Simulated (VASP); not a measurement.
All values below come from PBEsol GGA + U (Dudarev), VASP's PBE PAW potentials (set 64) (plane waves; VASP).

VASP input:

**INCAR**
```
ALGO = Normal
EDIFF = 1E-6
ENCUT = 400
GGA = PS
ISIF = 2
ISMEAR = -1
LASPH = .TRUE.
LCHARG = .FALSE.
LDAU = .TRUE.
LDAUJ = 0 0
LDAUL = 2 -1
LDAUTYPE = 2
LDAUU = 8.0 0
LMAXMIX = 4
LREAL = .FALSE.
LWAVE = .FALSE.
NELM = 100
PREC = Accurate
SIGMA = 0.136
SYSTEM = Ti2N
```

### POSCAR
```
Ti2N
1
    4.8734950000     0.0000000000     0.0000000000
    0.0000000000     4.8734950000     0.0000000000
    0.0000000000     0.0000000000     2.9902040000
Ti N
4 2
Direct
  0.2960000000   0.2960000000   0.0000000000
  0.2040000000   0.7960000000   0.5000000000
  0.7040000000   0.7040000000   0.0000000000
  0.7960000000   0.2040000000   0.5000000000
  0.0000000000   0.0000000000   0.0000000000
  0.5000000000   0.5000000000   0.5000000000
```

File KPOINTS:
```
Automatic mesh
0
Gamma
4 4 6
0 0 0
```

POTCAR, in this order: Ti_sv N (PBE.64 set). Program: vasp_std.

Output of the run:

File OSZICAR:
```
       N       E                     dE             d eps       ncg     rms          rms(c)
DAV:   1     0.752435860898E+03    0.75244E+03   -0.25272E+04  1632   0.184E+03
DAV:   2     0.741212265691E+02   -0.67831E+03   -0.66840E+03  1632   0.579E+02
DAV:   3    -0.417991031006E+02   -0.11592E+03   -0.11429E+03  2638   0.205E+02
DAV:   4    -0.516376173417E+02   -0.98385E+01   -0.97958E+01  2360   0.571E+01
DAV:   5    -0.521421655912E+02   -0.50455E+00   -0.50419E+00  2558   0.118E+01    0.314E+01
DAV:   6    -0.343424391263E+02    0.17800E+02   -0.97535E+01  2228   0.803E+01    0.100E+01
DAV:   7    -0.349558261502E+02   -0.61339E+00   -0.13394E+01  2318   0.168E+01    0.658E+00
DAV:   8    -0.348967447105E+02    0.59081E-01   -0.16031E+00  2196   0.603E+00    0.316E+00
DAV:   9    -0.349314012721E+02   -0.34657E-01   -0.90569E-01  2342   0.610E+00    0.170E+00
DAV:  10    -0.348957223589E+02    0.35679E-01   -0.33885E-01  2136   0.425E+00    0.317E-01
DAV:  11    -0.348996713602E+02   -0.39490E-02   -0.13735E-02  2120   0.861E-01    0.130E-01
DAV:  12    -0.349002310767E+02   -0.55972E-03   -0.24846E-03  2342   0.310E-01    0.766E-02
DAV:  13    -0.349002747904E+02   -0.43714E-04   -0.12232E-03  2190   0.258E-01    0.481E-02
DAV:  14    -0.349003055840E+02   -0.30794E-04   -0.42480E-04  2376   0.121E-01    0.103E-02
DAV:  15    -0.349003073540E+02   -0.17701E-05   -0.22798E-05  2088   0.292E-02    0.688E-03
DAV:  16    -0.349003075780E+02   -0.22392E-06   -0.23719E-06  1510   0.104E-02
   1 F= -.34900308E+02 E0= -.34825250E+02  d E =-.150115E+00
```

OUTCAR:
```
------------------------ aborting loop because EDIFF is reached ----------------------------------------
  FORCE on cell =-STRESS in cart. coord.  units (eV):
  Direction    XX          YY          ZZ          XY          YZ          ZX
  --------------------------------------------------------------------------------------
  Total       11.4978965     11.4978965     11.0078430      0.0000000      0.0000000      0.0000000
  in kB      259.3863454    259.3863454    248.3310014      0.0000000      0.0000000      0.0000000
  external PRESSURE =     255.7012308 kB  Pullay stress =       0.0000000 kB
  volume of cell :       71.02
      direct lattice vectors                 reciprocal lattice vectors
     4.873495000  0.000000000  0.000000000     0.205191551  0.000000000  0.000000000
     0.000000000  4.873495000  0.000000000     0.000000000  0.205191551  0.000000000
     0.000000000  0.000000000  2.990204000     0.000000000  0.000000000  0.334425344
 POSITION                                       TOTAL-FORCE (eV/Angst)
 -----------------------------------------------------------------------------------
      1.44255      1.44255      0.00000        -0.077329     -0.077329      0.000000
      0.99419      3.87930      1.49510         0.077329     -0.077329      0.000000
      3.43094      3.43094      0.00000         0.077329      0.077329     -0.000000
      3.87930      0.99419      1.49510        -0.077329      0.077329     -0.000000
      0.00000      0.00000      0.00000         0.000000      0.000000      0.000000
      2.43675      2.43675      1.49510         0.000000      0.000000      0.000000
 -----------------------------------------------------------------------------------
    total drift:                               -0.000000      0.000000      0.000000
  FREE ENERGIE OF THE ION-ELECTRON SYSTEM (eV)
  ---------------------------------------------------
  free  energy   TOTEN  =       -34.9003075780 eV

  energy  without entropy=      -34.7501922668  energy(sigma->0) =      -34.82524992
```
(Selected blocks of OUTCAR.)

At this cut-off the stress carries a Pulay error, which pulls relaxed volumes low.

The structure comes from a measured Ti2N entry (P4_2/mnm) of the Crystallography Open Database, whose conditions weren't checked. The cell was not relaxed at this level. The k-mesh is coarse (spacing up to 0.35 per Å, 2π included), so the numbers may not be converged in it. The run is one of a series of settings (LDAU = .TRUE., LDAUJ = 0 0, LDAUL = 2 -1, LDAUTYPE = 2, LDAUU = 8.0 0 against the base run), some of them coarse on purpose.
